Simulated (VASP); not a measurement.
```yaml
crystal:
  lattice:
    - [0.00000, 2.82722, 2.82722]
    - [2.82722, 0.00000, 2.82722]
    - [2.82722, 2.82722, 0.00000]
  atoms:
    - { symbol: Li, position: [0.25000, 0.25000, 0.25000] }
    - { symbol: Li, position: [0.75000, 0.75000, 0.75000] }
    - { symbol: S, position: [0.00000, 0.00000, 0.00000] }
```

These are PBEsol GGA, VASP's PBE PAW potentials (set 64) (plane waves; VASP) values and carry that method's errors. Run with 600 eV cut-off, 10×10×10 Γ-centred mesh, Gaussian smearing of 0.050 eV, potentials Li_sv S.

Each row applies one change to this cell, which was relaxed at other settings and keeps the small stress of the first row; at a fixed cut-off the stress holds a Pulay part, so it need not integrate to ΔE exactly. Stress is in GPa, positive when the cell is compressed; gaps are those on the k-mesh, and 0.00 means metallic.

```
change                                            ΔE (meV/atom)    σxx    σyy    σzz  largest shear component, with its sign (GPa)  largest force (eV/Å)  gap (eV)
------------------------------------------------  -------------  -----  -----  -----  --------------------------------------------  --------------------  --------
none                                                        0.0  -0.02  -0.02  -0.02                                          0.00                 0.000      3.20
shear strain γ_xy = +0.5 % with the ions relaxed            0.0  -0.02  -0.02  -0.02                                         -0.18                 0.002      3.19
shear strain γ_xy = -0.5 % with the ions relaxed            0.0  -0.02  -0.02  -0.02                                          0.18                 0.002      3.19
shear strain γ_xy = +1.0 % with the ions relaxed            0.2  -0.02  -0.02  -0.02                                         -0.35                 0.004      3.18
shear strain γ_xy = -1.0 % with the ions relaxed            0.2  -0.02  -0.02  -0.02                                          0.35                 0.004      3.18
shear strain γ_xy = +1.5 % with the ions relaxed            0.4  -0.01  -0.01  -0.01                                         -0.51                 0.000      3.17
shear strain γ_xy = -1.5 % with the ions relaxed            0.4  -0.01  -0.01  -0.01                                          0.52                 0.000      3.17
shear strain γ_xy = +2.0 % with the ions relaxed            0.6  -0.01  -0.01  -0.01                                         -0.69                 0.000      3.16
shear strain γ_xy = -2.0 % with the ions relaxed            0.6  -0.01  -0.01  -0.01                                          0.69                 0.000      3.16
shear strain γ_xy = +2.5 % with the ions relaxed            1.0   0.00   0.00   0.00                                         -0.86                 0.000      3.15
shear strain γ_xy = -2.5 % with the ions relaxed            1.0   0.00   0.00   0.00                                          0.86                 0.000      3.15
shear strain γ_xy = +3.0 % with the ions relaxed            1.5   0.01   0.01   0.01                                         -1.03                 0.000      3.14
shear strain γ_xy = -3.0 % with the ions relaxed            1.5   0.01   0.01   0.01                                          1.03                 0.000      3.14
```

Failed runs are left out, and for metals the shear rows, which the mesh's noise covers.

The compound is Li2S in the antifluorite structure.
